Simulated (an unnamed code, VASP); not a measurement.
# Cross-check of H13C10 (amorphous poly(phenylene vinylene) with methane at 250 K) between VASP and the unnamed code, part 2 of 2

One calculation is typed for both programs; each brings its own data sets. How far apart do they land? Of the first pair: The structure shown is the start of the unnamed-code relaxation below; VASP solves that cell, so the two are compared at the walk's first step.

VASP 6.6.1 and the unnamed code.

So far. Step 3 (VASP: single point, LDA, start cell, pair 1): The run ends at a pressure of 0.49 GPa, with forces up to 0.54 eV/Å.

## 4. Comparison

Known differences besides the potentials themselves: the two LDA forms differ slightly; the cutoff is 420 eV in the unnamed code and 520 eV in VASP (PREC = Accurate, projectors in real space); VASP's log shows a relativistic correction to its local exchange, the unnamed code's none. Total energies have different zeros and are not compared.

Forces on 10 of the 138 atoms, those with the largest forces and the largest differences (eV/Å; atoms numbered as in POSCAR):

| atom | unnamed code x, y, z | VASP x, y, z |
| --- | --- | --- |
| C21 | 0.311, -0.294, 0.125 | 0.329, -0.296, 0.103 |
| C24 | -0.293, 0.311, -0.124 | -0.304, 0.309, -0.113 |
| C36 | -0.373, 0.042, 0.158 | -0.379, 0.035, 0.166 |
| C52 | 0.380, -0.297, 0.053 | 0.382, -0.304, 0.030 |
| C53 | -0.418, 0.322, -0.069 | -0.420, 0.328, -0.057 |
| H63 | -0.091, -0.071, 0.001 | -0.085, -0.021, -0.006 |
| H76 | 0.117, -0.097, 0.040 | 0.162, -0.110, 0.061 |
| H83 | 0.278, -0.243, 0.044 | 0.310, -0.271, 0.050 |
| H93 | 0.018, 0.093, 0.071 | 0.007, 0.062, 0.033 |
| H105 | 0.251, -0.277, -0.013 | 0.279, -0.309, -0.018 |

The forces differ by 22 meV/Å r.m.s., which is 16.0 % of the r.m.s. force of 0.135 eV/Å (both taken over all components).

## 5. The unnamed code: relaxation, LDA

This run makes the geometry at which the two programs are then compared.

The structure compared here is the end of the unnamed-code relaxation.

This is the run of step 2 again, met here at its other cell.

## 6. VASP: single point, LDA, relaxed atoms in a fixed cell, pair 2

The same cell, functional (in two slightly different forms), mesh and smearing now go to VASP, with its own data sets.

File INCAR:

```
SYSTEM = H13C10
PREC = Accurate
ENCUT = 600
EDIFF = 1E-06
NELM = 120
ISMEAR = 0
SIGMA = 0.05
LREAL = Auto
ALGO = Normal
GGA = CA
NBANDS = 255
LORBIT = 11
LWAVE = .FALSE.
LCHARG = .FALSE.
ISIF = 2
LASPH = .TRUE.
GGA_COMPAT = .FALSE.
EFERMI = MIDGAP
```

File POSCAR:

```
H13C10
1.0
   10.1163000000      0.3360800000     -0.2789200000
    0.3398000000     10.4883400000     -0.1170500000
   -0.2800900000     -0.1198400000     11.4320000000
C H
60 78
Direct
    0.9509100000      0.4664900000      0.9156900000
    0.9661700000      0.4258000000      0.0391700000
    0.0017600000      0.5091600000      0.1300600000
    0.0246600000      0.4679000000      0.2437900000
    0.0122000000      0.3402900000      0.2710900000
    0.9703500000      0.2583000000      0.1804700000
    0.9488600000      0.2997900000      0.0673700000
    0.0422600000      0.2886000000      0.3856400000
    0.1154300000      0.3411500000      0.4729400000
    0.1419300000      0.2890000000      0.5879100000
    0.2395500000      0.3383200000      0.6639900000
    0.2624000000      0.2952400000      0.7766200000
    0.1881100000      0.2002800000      0.8189000000
    0.0922900000      0.1494500000      0.7421700000
    0.0692400000      0.1926700000      0.6298100000
    0.2025100000      0.1544600000      0.9374600000
    0.2774300000      0.2001800000      0.0264400000
    0.2746900000      0.1564900000      0.1476600000
    0.5620800000      0.8866500000      0.0046500000
    0.5814100000      0.8274700000      0.1212600000
    0.6844100000      0.7358500000      0.1467600000
    0.6945200000      0.6732700000      0.2521500000
    0.6045400000      0.7037400000      0.3387300000
    0.5035000000      0.7978000000      0.3141700000
    0.4916100000      0.8571300000      0.2074500000
    0.6139600000      0.6369300000      0.4480400000
    0.5684100000      0.6828100000      0.5501100000
    0.5733400000      0.6094800000      0.6555500000
    0.5934100000      0.6681500000      0.7653200000
    0.6063100000      0.5967600000      0.8655000000
[... 102 atom lines left out ...]
    0.1618400000      0.6215500000      0.7124100000
    0.1896100000      0.5836100000      0.8640500000
    0.4413100000      0.3882900000      0.2515600000
    0.3640900000      0.3768600000      0.3893300000
    0.2796200000      0.4631900000      0.2711600000
    0.4228400000      0.5263100000      0.3463800000
```

File KPOINTS:

```
Automatic mesh
0
Gamma
1 1 1
0 0 0
```

PAW data sets: C and H (LDA family, release 64).

Command:

```console
$ export OMP_NUM_THREADS=3
$ mpirun -np 1 vasp_gam
```

Numbers of over 12 decimals in the logs are rounded to 6 here.

The log of the run:

```text
[... set-up lines as in an earlier step ...]
 entering main loop
       N       E                     dE             d eps       ncg     rms          rms(c)
DAV:   1     0.198490327142E+04    0.19849E+04   -0.17567E+05   510   0.129E+03
DAV:   2    -0.721637184367E+03   -0.27065E+04   -0.25392E+04   644   0.276E+02
DAV:   3    -0.969248162624E+03   -0.24761E+03   -0.24508E+03   644   0.829E+01
DAV:   4    -0.975458963820E+03   -0.62108E+01   -0.61943E+01   644   0.152E+01
[...]
DAV:  15    -0.881618867848E+03    0.40639E-05   -0.21532E-05   612   0.120E-02    0.616E-03
DAV:  16    -0.881618865819E+03    0.20291E-05   -0.42672E-06   620   0.771E-03    0.382E-03
DAV:  17    -0.881618865225E+03    0.59411E-06   -0.25601E-06   564   0.555E-03
   1 F= -.88161887E+03 E0= -.88161887E+03  d E =0.000000E+00
```

Parts of OUTCAR (step 6):

```text
  FREE ENERGIE OF THE ION-ELECTRON SYSTEM (eV)
  ---------------------------------------------------
  free  energy   TOTEN  =      -881.6188652251 eV

  energy  without entropy=     -881.6188652251  energy(sigma->0) =     -881.61886523
```

The run ends at a pressure of 0.07 GPa, with forces up to 0.065 eV/Å.

## 7. Side by side

What differs besides the data sets and the points named for the pairs above, as far as they apply: the cutoff is 420 eV in the unnamed code and 600 eV in VASP (PREC = Accurate, projectors in real space). Total energies have different zeros and are not compared.

Both answers:

| quantity | unnamed code | VASP | difference |
| --- | --- | --- | --- |
| pressure (GPa) | -0.04 | 0.07 | -0.11 |
| gap on the k mesh (eV) | 2.137 | 2.138 | -0.001 |

Forces on 10 of the 138 atoms, those with the largest forces and the largest differences (eV/Å; atoms numbered as in POSCAR):

| atom | unnamed code x, y, z | VASP x, y, z |
| --- | --- | --- |
| H63 | 0.005, 0.005, -0.002 | 0.009, 0.050, -0.008 |
| H70 | 0.017, 0.016, 0.004 | 0.039, 0.045, -0.009 |
| H73 | -0.015, -0.018, 0.007 | -0.044, -0.034, -0.015 |
| H74 | -0.010, -0.018, 0.001 | -0.034, -0.048, 0.009 |
| H75 | 0.020, 0.014, 0.012 | 0.044, 0.044, 0.006 |
| H76 | -0.006, 0.005, -0.002 | 0.035, -0.006, 0.018 |
| H78 | -0.013, -0.015, 0.006 | -0.040, -0.051, 0.012 |
| H98 | 0.015, 0.006, 0.000 | 0.055, 0.023, 0.008 |
| H114 | 0.001, 0.015, -0.002 | 0.002, 0.056, -0.016 |
| H133 | -0.001, -0.008, 0.000 | -0.025, -0.017, -0.037 |

The forces differ by 20 meV/Å r.m.s., which is 95.0 % of the r.m.s. force of 0.021 eV/Å (both taken over all components). A gap on the mesh is an upper bound, since the band edges may lie between its points.

## 8. What came out

- r.m.s. force difference (single point, LDA, start cell, pair 1): 22 meV/Å
- r.m.s. force difference (single point, LDA, relaxed atoms in a fixed cell, pair 2): 20 meV/Å

The r.m.s. force difference is 22 meV/Å (single point, LDA, start cell, pair 1), beyond the 12 meV/Å picked in this series as the mark of a large difference. What causes the difference of the single point, LDA, start cell, pair 1 pair stays open here. What causes the difference of the single point, LDA, relaxed atoms in a fixed cell, pair 2 pair stays open here. How closely two codes agree says nothing of how well the functional describes the real material.

[Lines on the potential files, build, host, timing and source positions are cut from VASP's logs without a mark.]

[Logs are printed without paths, hosts, clocks, repeated set-up lines and the standing remarks that a program may print on its own settings, such as how far it seeks lower states.]

[Hosts, paths, dates, database ids (printed as entryN), source tags and the programs' standing remarks are cut or masked in the printed files.]

[VASP runs that did not converge can be left out without a line of their own.]
